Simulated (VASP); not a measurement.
Runs of VASP 6.6.1 on RaH2. Symmetry: Fm-3m, No. 225, cubic system. Conventional cell: a = 6.456 Å, b = 6.456 Å, c = 6.456 Å, α = 90.00°, β = 90.00°, γ = 90.00°. Ra (site symmetry m-3m) is surrounded by 8 H at 2.80 Å. H (site symmetry -43m) has 4 Ra at 2.80 Å as nearest neighbours. The cell comes from a database or a generator and needn't be the stable form of this composition.

| cell | gap on the mesh (eV) | pressure (GPa) |
| --- | --- | --- |
| Fm-3m, 22.43 Å³/atom | 1.34 | -0.1 |
| Fm-3m, 24.09 Å³/atom | 1.39 | (a) |
| atom 2 (H) moved 0.05 Å along x | 1.34 | -0.1 |
| Fm-3m, 24.42 Å³/atom | 1.40 | -2.0 |

Alike in all rows: task single point; level PBEsol; potentials or basis VASP PAW PBE potentials, release 64 (Ra_sv, H); no spin polarisation; k mesh 8 × 8 × 8; cutoff (eV) 520; smearing gaussian 0.05 eV.

Q: Estimate the missing entries.

A: (a) -1.8.

Caveats: the PAW data sets were made with another functional, which shifts forces and pressure a little; spin-orbit coupling is left out, which moves the levels of the heavy elements.

A k mesh can miss the band edges, and the runs leave out spin-orbit coupling on Ra.

Time and hardware: 4 timed runs behind this (PBEsol single point; inputs of 3 atoms) needed 34 s to 1.7 min of wall time each, on one MPI rank of Intel Xeon Platinum 8488C (Sapphire Rapids). Launch command: `mpirun -np 1 vasp_std > vasp.out`. The hosts were shared, so the times are rough.
